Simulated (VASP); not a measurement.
All values below come from MS2 meta-GGA, VASP's PBE PAW potentials (set 64) (plane waves; VASP).

Input for VASP

POSCAR:
```
TiS2
1
    1.7120798964    -2.9654097438     0.0000000000
    1.7120798964     2.9654097438     0.0000000000
    0.0000000000     0.0000000000     6.1043604272
Ti S
1 2
Direct
  0.0000000000   0.0000000000   0.0000000000
  0.3333330000   0.6666670000   0.2299929482
  0.6666670000   0.3333330000   0.7700070518
```

INCAR:
```
SYSTEM = TiS2
PREC = Accurate
ENCUT = 520
EDIFF = 1E-7
NELM = 100
ALGO = Normal
LREAL = .FALSE.
LASPH = .TRUE.
ISMEAR = -5
METAGGA = MS2
LMIXTAU = .TRUE.
LMAXMIX = 4
LWAVE = .FALSE.
LCHARG = .FALSE.
LORBIT = 11
NEDOS = 601
ISIF = 2
LEFG = .TRUE.
```

**KPOINTS**
```
Regular mesh
0
Gamma
8 8 4
0 0 0
```

### KPOINTS_OPT
```
k-points along high-symmetry lines
6
Line-mode
Reciprocal
  0.000000   0.000000   0.000000 ! GAMMA
  0.500000  -0.000000   0.000000 ! M

  0.500000  -0.000000   0.000000 ! M
  0.333333   0.333333   0.000000 ! K

  0.333333   0.333333   0.000000 ! K
  0.000000   0.000000   0.000000 ! GAMMA

  0.000000   0.000000   0.000000 ! GAMMA
  0.000000   0.000000   0.500000 ! A

  0.000000   0.000000   0.500000 ! A
  0.500000  -0.000000   0.500000 ! L

  0.500000  -0.000000   0.500000 ! L
  0.333333   0.333333   0.500000 ! H

  0.333333   0.333333   0.500000 ! H
  0.000000   0.000000   0.500000 ! A

  0.500000  -0.000000   0.500000 ! L
  0.500000  -0.000000   0.000000 ! M

  0.333333   0.333333   0.500000 ! H
  0.333333   0.333333   0.000000 ! K
```

POTCAR, in this order: Ti_sv S (PBE.64 set). Program: vasp_std.

The run wrote:

**OUTCAR**
```
 ion  position               nearest neighbor table
   1  0.000  0.000  0.000-   2 2.42   3 2.42   3 2.42   2 2.42   3 2.42   2 2.42
   2  0.333  0.667  0.230-   1 2.42   1 2.42   1 2.42
   3  0.667  0.333  0.770-   1 2.42   1 2.42   1 2.42
  LATTYP: Found a hexagonal cell.
 ALAT       =     3.4241601190
 C/A-ratio  =     1.7827321781
 Subroutine PRICEL returns:
 Original cell was already a primitive cell.
 Subroutine GETGRP returns: Found 12 space group operations
The static configuration has the point symmetry D_3d.
The dynamic configuration has the point symmetry D_3d.
 Subroutine INISYM returns: Found 12 space group operations
 Subroutine IBZKPT returns following result:
 Found     35 irreducible k-points:

 Following reciprocal coordinates:
            Coordinates               Weight
  0.000000  0.000000  0.000000      1.000000
  0.125000  0.000000  0.000000      6.000000
  0.250000  0.000000  0.000000      6.000000
  0.375000  0.000000  0.000000      6.000000
  0.500000  0.000000  0.000000      3.000000
  0.125000  0.125000  0.000000      6.000000
  0.250000  0.125000  0.000000     12.000000
  0.375000  0.125000  0.000000     12.000000
  0.250000  0.250000  0.000000      6.000000
  0.375000  0.250000  0.000000      6.000000
  0.000000  0.000000  0.250000      2.000000
  0.125000  0.000000  0.250000      6.000000
  0.000000  0.125000  0.250000      6.000000
  0.250000  0.000000  0.250000      6.000000
  0.000000  0.250000  0.250000      6.000000
  0.375000  0.000000  0.250000      6.000000
  0.000000  0.375000  0.250000      6.000000
  0.500000  0.000000  0.250000      6.000000
  0.125000  0.125000  0.250000     12.000000
  0.250000  0.125000  0.250000     12.000000
 -0.125000  0.375000  0.250000     12.000000
  0.375000  0.125000  0.250000     12.000000
...
```

OSZICAR:
```
       N       E                     dE             d eps       ncg     rms          rms(c)
DAV:   1     0.173146283954E+03    0.17315E+03   -0.11028E+04  1120   0.139E+03
DAV:   2    -0.320930543901E+02   -0.20524E+03   -0.20391E+03  1232   0.368E+02
DAV:   3    -0.546444415098E+02   -0.22551E+02   -0.22302E+02  1832   0.109E+02
DAV:   4    -0.552925275362E+02   -0.64809E+00   -0.64737E+00  1488   0.189E+01
DAV:   5    -0.553202700036E+02   -0.27742E-01   -0.27740E-01  1840   0.338E+00    0.179E+01
DAV:   6    -0.450802792144E+02    0.10240E+02   -0.47313E+01  1520   0.734E+01    0.815E+00
DAV:   7    -0.344301207255E+02    0.10650E+02   -0.28133E+01  1296   0.374E+01    0.612E+00
DAV:   8    -0.343192942270E+02    0.11083E+00   -0.48704E+00  1576   0.147E+01    0.356E+00
DAV:   9    -0.342380039372E+02    0.81290E-01   -0.96597E-01  1272   0.906E+00    0.207E+00
DAV:  10    -0.344224006779E+02   -0.18440E+00   -0.89630E-01  1376   0.899E+00    0.177E+00
DAV:  11    -0.342751209264E+02    0.14728E+00   -0.57853E-01  1312   0.754E+00    0.469E-01
DAV:  12    -0.342850094406E+02   -0.98885E-02   -0.62454E-02  1288   0.302E+00    0.208E-01
DAV:  13    -0.342811755206E+02    0.38339E-02   -0.91274E-03  1408   0.124E+00    0.150E-01
DAV:  14    -0.342821012439E+02   -0.92572E-03   -0.51889E-03  1648   0.547E-01    0.122E-01
DAV:  15    -0.342818772421E+02    0.22400E-03   -0.77157E-03  1520   0.839E-01    0.117E-01
DAV:  16    -0.342825421788E+02   -0.66494E-03   -0.21582E-03  1832   0.352E-01    0.155E-01
DAV:  17    -0.342833556905E+02   -0.81351E-03   -0.10046E-03  1528   0.262E-01    0.162E-01
DAV:  18    -0.342816364936E+02    0.17192E-02   -0.45106E-03  1376   0.645E-01    0.353E-02
DAV:  19    -0.342817065070E+02   -0.70013E-04   -0.60762E-04  1264   0.277E-01    0.263E-02
DAV:  20    -0.342817078236E+02   -0.13167E-05   -0.42995E-05  1296   0.685E-02    0.109E-02
DAV:  21    -0.342817085062E+02   -0.68255E-06   -0.49569E-06  1736   0.177E-02    0.742E-03
DAV:  22    -0.342817089865E+02   -0.48035E-06   -0.32579E-06  1168   0.270E-02    0.424E-03
DAV:  23    -0.342817094074E+02   -0.42088E-06   -0.19115E-06  1184   0.157E-02    0.555E-03
DAV:  24    -0.342817095088E+02   -0.10134E-06   -0.18025E-07   928   0.458E-03    0.451E-03
DAV:  25    -0.342817074727E+02    0.20361E-05   -0.56508E-07  1296   0.712E-03    0.171E-03
DAV:  26    -0.342817083260E+02   -0.85330E-06   -0.59927E-08   624   0.300E-03    0.112E-03
DAV:  27    -0.342817075000E+02    0.82600E-06   -0.44480E-08   656   0.268E-03    0.350E-04
DAV:  28    -0.342817076152E+02   -0.11518E-06   -0.14047E-08   592   0.125E-03    0.258E-04
DAV:  29    -0.342817077255E+02   -0.11031E-06   -0.36946E-09   632   0.656E-04    0.217E-04
DAV:  30    -0.342817077853E+02   -0.59797E-07   -0.22154E-09   616   0.534E-04
   1 F= -.34281708E+02 E0= -.34281708E+02  d E =0.000000E+00
       N       E                     dE             ncg
       N       E                     dE             ncg
```

OUTCAR:
```
------------------------ aborting loop because EDIFF is reached ----------------------------------------
  FORCE on cell =-STRESS in cart. coord.  units (eV):
  Direction    XX          YY          ZZ          XY          YZ          ZX
  --------------------------------------------------------------------------------------
  Total       -0.0495985     -0.0495985      0.0268974      0.0000000      0.0000000      0.0000000
  in kB       -1.2820359     -1.2820362      0.6952508      0.0000000      0.0000000      0.0000000
  external PRESSURE =      -0.6229404 kB  Pullay stress =       0.0000000 kB
  volume of cell :       61.98
      direct lattice vectors                 reciprocal lattice vectors
     1.712079896 -2.965409744  0.000000000     0.292042446 -0.168610763  0.000000000
     1.712079896  2.965409744  0.000000000     0.292042446  0.168610763  0.000000000
     0.000000000  0.000000000  6.104360427     0.000000000  0.000000000  0.163817326
 POSITION                                       TOTAL-FORCE (eV/Angst)
 -----------------------------------------------------------------------------------
      0.00000      0.00000      0.00000        -0.000000     -0.000000      0.000000
      1.71208      0.98847      1.40396         0.000000      0.000000      0.012800
      1.71208     -0.98847      4.70040        -0.000000     -0.000000     -0.012800
 -----------------------------------------------------------------------------------
    total drift:                                0.000000     -0.000000      0.000000
  FREE ENERGIE OF THE ION-ELECTRON SYSTEM (eV)
  ---------------------------------------------------
  free  energy   TOTEN  =       -34.2817077853 eV

  energy  without entropy=      -34.2817077853  energy(sigma->0) =      -34.28170779

 total charge

# of ion       s       p       d       tot
------------------------------------------
    1        2.190   6.207   1.700  10.097
    2        1.342   2.414   0.000   3.756
    3        1.342   2.414   0.000   3.756
--------------------------------------------------
tot          4.874  11.035   1.700  17.609

 Electric field gradients after diagonalization (V/A^2)
 (convention: |V_zz| > |V_xx| > |V_yy|)
----------------------------------------------------------------------
 ion       V_xx      V_yy      V_zz     asymmetry (V_yy - V_xx)/ V_zz
----------------------------------------------------------------------
   1       7.761     7.759   -15.519       0.000
   2       7.033     7.032   -14.065       0.000
   3       7.033     7.032   -14.065       0.000
```
(Selected blocks of OUTCAR.)

The compound is TiS2 in the 1T layered structure. It was relaxed first, which changed the volume by +8 %.
